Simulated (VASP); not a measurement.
All values below come from PBE GGA with D3 dispersion (zero damping), VASP's PBE PAW potentials (set 64) (plane waves; VASP).

VASP input:

**POSCAR**
```
Nb
2.8277810
 -0.5773503706   0.5773503706   0.5773503706
  0.5773503706  -0.5773503706   0.5773503706
  0.5773503706   0.5773503706  -0.5773503706
Nb
1
direct
  0.0000000000   0.0000000000   0.0000000000
```

**KPOINTS**
```
k-points along high-symmetry lines
15
Line-mode
Reciprocal
  0.000000   0.000000   0.000000 ! GAMMA
  0.500000  -0.500000   0.500000 ! H

  0.500000  -0.500000   0.500000 ! H
  0.000000  -0.000000   0.500000 ! N

  0.000000  -0.000000   0.500000 ! N
  0.000000   0.000000   0.000000 ! GAMMA

  0.000000   0.000000   0.000000 ! GAMMA
  0.250000   0.250000   0.250000 ! P

  0.250000   0.250000   0.250000 ! P
  0.500000  -0.500000   0.500000 ! H

  0.250000   0.250000   0.250000 ! P
  0.000000  -0.000000   0.500000 ! N
```

INCAR:
```
ALGO=Normal
EDIFF=1E-7
ENCUT=520
GGA=PE
ICHARG=11
ISMEAR=0
IVDW=11
LASPH=T
LCHARG=F
LMAXMIX=4
LORBIT=11
LREAL=F
LWAVE=F
NELM=100
PREC=Accurate
SIGMA=0.05
SYSTEM=Nb
```

POTCAR, in this order: Nb_sv (PBE.64 set). Program: vasp_std. Read from the step before: CHGCAR.

What VASP printed:

### OUTCAR
```
 ion  position               nearest neighbor table
   1  0.000  0.000  0.000-
  LATTYP: Found a body centered cubic cell.
 ALAT       =     3.2652408168
 Subroutine PRICEL returns:
 Original cell was already a primitive cell.
 Subroutine GETGRP returns: Found 48 space group operations
The static configuration has the point symmetry O_h .
The dynamic configuration has the point symmetry O_h .
 Subroutine INISYM returns: Found 48 space group operations
   k-points           NKPTS =     90   k-points in BZ     NKDIM =     90   number of bands    NBANDS=     10
   number of dos      NEDOS =    301   number of ions     NIONS =      1
   total plane-waves  NPLWV =  13824
   dimension x,y,z NGX =    24 NGY =   24 NGZ =   24
   dimension x,y,z NGXF=    48 NGYF=   48 NGZF=   48
   ions per type =               1
   PREC   = accura    normal or accurate (medium, high low for compatibility)
   ISTART =      0    job   : 0-new  1-cont  2-samecut
   ICHARG =     11    charge: 1-file 2-atom 10-const
   ISPIN  =      1    spin polarized calculation?
   LNONCOLLINEAR =      F non collinear calculations
   LSORBIT =      F    spin-orbit coupling
   INIWAV =      1    electr: 0-lowe 1-rand  2-diag
   ENCUT  =  520.0 eV  38.22 Ry    6.18 a.u.   5.26  5.26  5.26*2*pi/ulx,y,z
   NELM   =    100;   NELMIN=  2; NELMDL= -5     # of ELM steps
   EDIFF  = 0.1E-06   stopping-criterion for ELM
   LREAL  =      F    real-space projection
   NLSPLINE    = F    spline interpolate recip. space projectors
   LMAXMIX     =    4 max onsite mixed and CHGCAR
   VOSKOWN=      0    Vosko Wilk Nusair interpolation
   EDIFFG = 0.1E-05   stopping-criterion for IOM
   NSW    =      0    number of steps for IOM
   NBLOCK =      1;   KBLOCK =      1    inner block; outer block
   IBRION =     -1    ionic relax: 0-MD 1-quasi-New 2-CG
   NFREE  =      0    steps in history (QN), initial steepest desc. (CG)
   ISIF   =      2    stress and relaxation
   ISYM   =      2    0-nonsym 1-usesym 2-fastsym
   TEIN   =    0.0    initial temperature
   TEBEG  =    0.0;   TEEND  =   0.0 temperature during run
   SMASS  =  -3.00    Nose mass-parameter (am)
   PSTRESS=    0.0 pullay stress
   NELECT =      13.0000    total number of electrons
   EFERMI =   0.00;   METHOD = LEGACY
   ISMEAR =     0;   SIGMA  =   0.05  broadening in eV -4-tet -1-fermi 0-gaus
   IALGO  =     38    algorithm
   LDIAG  =      T    sub-space diagonalisation (order eigenvalues)
   IMIX   =      4    mixing-type and parameters
     AMIX     =   0.40;   BMIX     =  1.00
     AMIX_MAG =   1.60;   BMIX_MAG =  1.00
     AMIN     =   0.10
   GGA     = PE    functional components
   VOSKOWN =     0    Vosko Wilk Nusair interpolation
   LHFCALC =     F    Hartree Fock is set to
   LHFONE  =     F    Hartree Fock one center treatment
   AEXX    =    0.0000 exact exchange contribution
   IVDW    =    11    specifies the selected vdW correction
   LEPSILON=     F    determine dielectric tensor
   LRPA    =     F    only Hartree local field effects (RPA)
  energy-cutoff  :      520.00
  volume of cell :       17.41
      direct lattice vectors                 reciprocal lattice vectors
    -1.632620408  1.632620408  1.632620408     0.000000000  0.306256125  0.306256125
     1.632620408 -1.632620408  1.632620408     0.306256125  0.000000000  0.306256125
     1.632620408  1.632620408 -1.632620408     0.306256125  0.306256125  0.000000000
 k-point     1 :   0.0000 0.0000 0.0000  plane waves:     459
 k-point     2 :   0.0357-0.0357 0.0357  plane waves:     458
 k-point     3 :   0.0714-0.0714 0.0714  plane waves:     462
 k-point     4 :   0.1071-0.1071 0.1071  plane waves:     466
 k-point     5 :   0.1429-0.1429 0.1429  plane waves:     466
 k-point     6 :   0.1786-0.1786 0.1786  plane waves:     470
 k-point     7 :   0.2143-0.2143 0.2143  plane waves:     470
 k-point     8 :   0.2500-0.2500 0.2500  plane waves:     458
 k-point     9 :   0.2857-0.2857 0.2857  plane waves:     462
 k-point    10 :   0.3214-0.3214 0.3214  plane waves:     466
 k-point    11 :   0.3571-0.3571 0.3571  plane waves:     466
...
```

**OSZICAR**
```
       N       E                     dE             d eps       ncg     rms          rms(c)
DAV:   1     0.116994336047E+03    0.11699E+03   -0.77273E+03  1816   0.131E+03
DAV:   2    -0.562293028231E+01   -0.12262E+03   -0.11950E+03  1922   0.451E+02
DAV:   3    -0.108131681422E+02   -0.51902E+01   -0.49870E+01  2726   0.782E+01
DAV:   4    -0.110602993237E+02   -0.24713E+00   -0.24263E+00  2426   0.154E+01
DAV:   5    -0.110711013138E+02   -0.10802E-01   -0.10771E-01  2688   0.250E+00
DAV:   6    -0.110713846034E+02   -0.28329E-03   -0.28315E-03  2548   0.374E-01
DAV:   7    -0.110713876716E+02   -0.30681E-05   -0.30676E-05  2622   0.395E-02
DAV:   8    -0.110713877745E+02   -0.10295E-06   -0.10215E-06  2390   0.563E-03
DAV:   9    -0.110713877766E+02   -0.21359E-08   -0.23631E-08  1876   0.766E-04
   1 F= -.11646832E+02 E0= -.11643902E+02  d E =-.586115E-02
```

### OUTCAR
```
 val. band max:       12.0188157932   @ k =   0.0000   0.0000   0.0000

 cond. band min:      12.0614135686   @ k =   0.1786  -0.1786   0.1786



 k-point     1 :       0.0000    0.0000    0.0000
  band No.  band energies     occupation
      1     -42.6638      2.00000
      2     -17.8833      2.00000
      3     -17.8833      2.00000
      4     -17.8833      2.00000
      5       5.6575      2.00000
      6      12.0188      1.19708
      7      12.0188      1.19707
      8      12.0188      1.19707
      9      15.0432      0.00000
     10      15.0432      0.00000

 k-point     2 :       0.0357   -0.0357    0.0357
  band No.  band energies     occupation
      1     -42.6569      2.00000
      2     -17.9123      2.00000
      3     -17.8957      2.00000
      4     -17.8957      2.00000
      5       5.7684      2.00000
      6      12.0058      1.46292
      7      12.0058      1.46292
      8      12.0680      0.25419
      9      14.8687      0.00000
     10      15.1010      0.00000

 k-point     3 :       0.0714   -0.0714    0.0714
  band No.  band energies     occupation
      1     -42.6368      2.00000
      2     -17.9949      2.00000
      3     -17.9323      2.00000
      4     -17.9323      2.00000
      5       6.0912      2.00000
      6      11.9774      1.84475
      7      11.9774      1.84475
      8      12.2146      0.00000
      9      14.3883      0.00000
     10      15.2683      0.00000

 k-point     4 :       0.1071   -0.1071    0.1071
  band No.  band energies     occupation
      1     -42.6047      2.00000
      2     -18.1194      2.00000
      3     -17.9915      2.00000
      4     -17.9915      2.00000
      5       6.5977      2.00000
      6      11.9609      1.94111
      7      11.9609      1.94111
      8      12.4564      0.00000
      9      13.6984      0.00000
     10      15.5263      0.00000

 k-point     5 :       0.1429   -0.1429    0.1429
  band No.  band energies     occupation
...
```

The density is held fixed in this step, so its total energy and stress have no physical meaning. The occupations follow from a Fermi level set on the k-points of the path alone, not on a full mesh, so they aren't those of the crystal. Nb is a metal: the printed valence band maximum and conduction band minimum don't mark a gap.

The compound is Nb in the bcc structure. It was relaxed first.
